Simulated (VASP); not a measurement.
Method: PBE GGA, VASP's PBE PAW potentials (set 64) (plane waves; VASP).

A VASP calculation is set up with these files.

File KPOINTS:
```
Automatic mesh
0
Gamma
14 14 14
0 0 0
```

### INCAR
```
SYSTEM  =  Cu
PREC  =  Accurate; ENCUT  =  400; LREAL  =  .FALSE.
LASPH  =  .TRUE.
EDIFF  =  1E-6; NELM  =  100; ALGO  =  VeryFast
LMAXMIX  =  4
ISMEAR  =  1; SIGMA  =  0.1
GGA  =  PE
ISIF  =  2
LWAVE  =  .FALSE.; LCHARG  =  .FALSE.
```

File POSCAR:
```
Cu
2.361710
  1.0000000000   0.0000000000   0.0000000000
  0.0000000000   1.0000000000   0.0000000000
  0.0000000000   0.0000000000   1.0000000000
Cu
1
Direct
  0.0000000000   0.0000000000   0.0000000000
```

POTCAR, in this order: Cu (PBE.64 set). Program: vasp_std.

What VASP printed:

### OSZICAR
```
       N       E                     dE             d eps       ncg     rms          rms(c)
RMM:   1     0.693015201991E+02    0.69302E+02   -0.29505E+03  1080   0.138E+03
RMM:   2     0.615830913119E+01   -0.63143E+02   -0.61665E+02  1080   0.246E+02
RMM:   3    -0.189668536731E+01   -0.80550E+01   -0.43928E+01  1080   0.125E+02
RMM:   4    -0.373451758626E+01   -0.18378E+01   -0.60407E+00  1080   0.492E+01
RMM:   5    -0.393339965010E+01   -0.19888E+00   -0.13243E+00  1080   0.193E+01
RMM:   6    -0.397225354581E+01   -0.38854E-01   -0.32949E-01  1080   0.111E+01
RMM:   7    -0.398436181639E+01   -0.12108E-01   -0.11021E-01  1080   0.615E+00
RMM:   8    -0.398863408130E+01   -0.42723E-02   -0.39122E-02  1080   0.373E+00
RMM:   9    -0.399065784423E+01   -0.20238E-02   -0.19343E-02  3116   0.229E+00
RMM:  10    -0.399117136273E+01   -0.51352E-03   -0.50357E-03  3180   0.651E-01
RMM:  11    -0.399120358853E+01   -0.32226E-04   -0.31462E-04  2736   0.172E-01
RMM:  12    -0.399120854644E+01   -0.49579E-05   -0.48551E-05  2338   0.464E-02    0.719E+00
RMM:  13    -0.364029615904E+01    0.35091E+00   -0.56508E+00  4320   0.546E+01    0.413E+00
RMM:  14    -0.325920590953E+01    0.38109E+00   -0.12489E+00  4303   0.248E+01    0.479E-01
RMM:  15    -0.325164072052E+01    0.75652E-02   -0.79049E-03  3167   0.221E+00    0.353E-01
RMM:  16    -0.324959378998E+01    0.20469E-02   -0.39432E-03  2771   0.131E+00    0.333E-02
RMM:  17    -0.324961813834E+01   -0.24348E-04   -0.16917E-04  2612   0.219E-01    0.528E-03
RMM:  18    -0.324962045047E+01   -0.23121E-05   -0.34573E-05  2611   0.786E-02    0.398E-03
RMM:  19    -0.324962192947E+01   -0.14790E-05   -0.11831E-05  2537   0.791E-02    0.497E-03
RMM:  20    -0.324962196571E+01   -0.36237E-07   -0.33433E-06  2098   0.276E-02
   1 F= -.32496220E+01 E0= -.32495754E+01  d E =-.139644E-03
```

OUTCAR:
```
------------------------ aborting loop because EDIFF is reached ----------------------------------------
  FORCE on cell =-STRESS in cart. coord.  units (eV):
  Direction    XX          YY          ZZ          XY          YZ          ZX
  --------------------------------------------------------------------------------------
  Total        0.5166989      0.5166989      0.5166989     -0.0000000      0.0000000      0.0000000
  in kB       62.8446679     62.8446679     62.8446679     -0.0000000      0.0000000      0.0000000
  external PRESSURE =      62.8446679 kB  Pullay stress =       0.0000000 kB
  volume of cell :       13.17
      direct lattice vectors                 reciprocal lattice vectors
     2.361710000  0.000000000  0.000000000     0.423422012  0.000000000  0.000000000
     0.000000000  2.361710000  0.000000000     0.000000000  0.423422012  0.000000000
     0.000000000  0.000000000  2.361710000     0.000000000  0.000000000  0.423422012
 POSITION                                       TOTAL-FORCE (eV/Angst)
 -----------------------------------------------------------------------------------
      0.00000      0.00000      0.00000         0.000000      0.000000      0.000000
 -----------------------------------------------------------------------------------
    total drift:                                0.000000      0.000000      0.000000
  FREE ENERGIE OF THE ION-ELECTRON SYSTEM (eV)
  ---------------------------------------------------
  free  energy   TOTEN  =        -3.2496219657 eV

  energy  without entropy=       -3.2494823218  energy(sigma->0) =       -3.24957542
```
(Selected blocks of OUTCAR.)

File OUTCAR:
```
 val. band max:        6.0159505852   @ k =   0.5000   0.1429   0.0000

 cond. band min:       6.1479398792   @ k =   0.4286   0.2143   0.0714


 Fermi energy:         6.1433457694

 k-point     1 :       0.0000    0.0000    0.0000
  band No.  band energies     occupation
      1      -2.1989      2.00000
      2       2.1608      2.00000
      3       2.1608      2.00000
      4       4.8493      2.00000
      5       4.8493      2.00000
      6       4.8493      2.00000
      7      24.3125      0.00000
      8      24.3125      0.00000
      9      27.8100      0.00000

 k-point     2 :       0.0714    0.0000    0.0000
  band No.  band energies     occupation
      1      -2.0545      2.00000
      2       2.1775      2.00000
      3       2.2164      2.00000
      4       4.8049      2.00000
      5       4.8049      2.00000
      6       4.8529      2.00000
      7      22.3597      0.00000
      8      24.5010      0.00000
      9      27.9287      0.00000

 k-point     3 :       0.1429    0.0000    0.0000
  band No.  band energies     occupation
      1      -1.6294      2.00000
      2       2.2247      2.00000
      3       2.3792      2.00000
      4       4.6830      2.00000
      5       4.6830      2.00000
      6       4.8630      2.00000
      7      19.3660      0.00000
      8      25.0554      0.00000
      9      44.7377      0.00000

 k-point     4 :       0.2143    0.0000    0.0000
  band No.  band energies     occupation
      1      -0.9518      2.00000
      2       2.2936      2.00000
      3       2.6393      2.00000
      4       4.5115      2.00000
      5       4.5115      2.00000
      6       4.8778      2.00000
      7      16.4243      0.00000
      8      25.9458      0.00000
      9      40.3685      0.00000

 k-point     5 :       0.2857    0.0000    0.0000
  band No.  band energies     occupation
      1      -0.0866      2.00000
      2       2.3707      2.00000
      3       2.9972      2.00000
...
```

The structure was generated: Cu was put into the simple-cubic type (Pm-3m), which need not be its known phase. The cell was not relaxed at this level. The run is one of a series of settings (ALGO = VeryFast against the base run), some of them coarse on purpose. The highest empty bands (8 and 9) jump erratically between neighbouring k-points: they are not converged, as RMM-DIIS can miss states at the top of the band set, and their energies should not be read as band structure. The system is a metal; the small spacing between the printed band maximum and minimum comes from the finite k-mesh.
